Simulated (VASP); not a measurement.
Level of theory: PBE GGA, VASP's PBE PAW potentials (set 64) (plane waves; VASP).

Input for VASP

### POSCAR
```
HgSe
1
    0.0000000000     3.0824360000     2.9722240000
    3.1000540000     0.0000000000     2.9722240000
    3.1000540000     3.0824360000     0.0000000000
Hg Se
1 1
Direct
  0.0000000000   0.0000000000   0.0000000000
  0.2371580000   0.2628420000   0.2628420000
```

**INCAR**
```
SYSTEM = HgSe
PREC = Accurate
ENCUT = 400
EDIFF = 1E-6
NELM = 100
ALGO = Normal
LREAL = .FALSE.
LASPH = .TRUE.
ISMEAR = 0
SIGMA = 0.05
GGA = PE
LMAXMIX = 6
LWAVE = .FALSE.
LCHARG = .FALSE.
ISIF = 2
```

KPOINTS:
```
Automatic mesh
0
gamma
 7 7 7
```

POTCAR, in this order: Hg Se (PBE.64 set). Program: vasp_std.

The run wrote:

OSZICAR:
```
       N       E                     dE             d eps       ncg     rms          rms(c)
DAV:   1     0.971229670701E+02    0.97123E+02   -0.75549E+03  2664   0.999E+02
DAV:   2    -0.432188771769E+00   -0.97555E+02   -0.93092E+02  2985   0.258E+02
DAV:   3    -0.430440466575E+01   -0.38722E+01   -0.38577E+01  3080   0.527E+01
DAV:   4    -0.432388192909E+01   -0.19477E-01   -0.19475E-01  2855   0.380E+00
DAV:   5    -0.432399298475E+01   -0.11106E-03   -0.11105E-03  3090   0.271E-01    0.827E+00
DAV:   6    -0.402363140695E+01    0.30036E+00   -0.62784E-01  3731   0.122E+01    0.632E+00
DAV:   7    -0.401272132301E+01    0.10910E-01   -0.13975E-01  2865   0.311E+00    0.274E+00
DAV:   8    -0.401184366991E+01    0.87765E-03   -0.17904E-02  2755   0.194E+00    0.233E-01
DAV:   9    -0.401166132285E+01    0.18235E-03   -0.23066E-03  3140   0.769E-01    0.947E-02
DAV:  10    -0.401166100763E+01    0.31522E-06   -0.20594E-04  2675   0.215E-01    0.324E-02
DAV:  11    -0.401167724829E+01   -0.16241E-04   -0.54130E-05  2660   0.848E-02    0.155E-02
DAV:  12    -0.401167504843E+01    0.21999E-05   -0.13643E-05  3030   0.589E-02    0.538E-03
DAV:  13    -0.401167533446E+01   -0.28603E-06   -0.15681E-06  2185   0.843E-03
   1 F= -.40116753E+01 E0= -.40116319E+01  d E =-.867864E-04
```

File OUTCAR:
```
------------------------ aborting loop because EDIFF is reached ----------------------------------------
  FORCE on cell =-STRESS in cart. coord.  units (eV):
  Direction    XX          YY          ZZ          XY          YZ          ZX
  --------------------------------------------------------------------------------------
  Total        1.4464680      1.5371565      1.6382491      0.0000000     -0.5280623      0.0000000
  in kB       40.7985346     43.3564602     46.2078384      0.0000000    -14.8943284      0.0000000
  external PRESSURE =      43.4542777 kB  Pullay stress =       0.0000000 kB
  volume of cell :       56.80
      direct lattice vectors                 reciprocal lattice vectors
     0.000000000  3.082436000  2.972224000    -0.161287513  0.162209369  0.168224198
     3.100054000  0.000000000  2.972224000     0.161287513 -0.162209369  0.168224198
     3.100054000  3.082436000  0.000000000     0.161287513  0.162209369 -0.168224198
  FREE ENERGIE OF THE ION-ELECTRON SYSTEM (eV)
  ---------------------------------------------------
  free  energy   TOTEN  =        -4.0116753345 eV

  energy  without entropy=       -4.0115885481  energy(sigma->0) =       -4.01163194
```
(Selected blocks of OUTCAR.)

The compound is HgSe in the zinc blende structure. The cell was not relaxed at this level, atoms are displaced from their ideal sites.
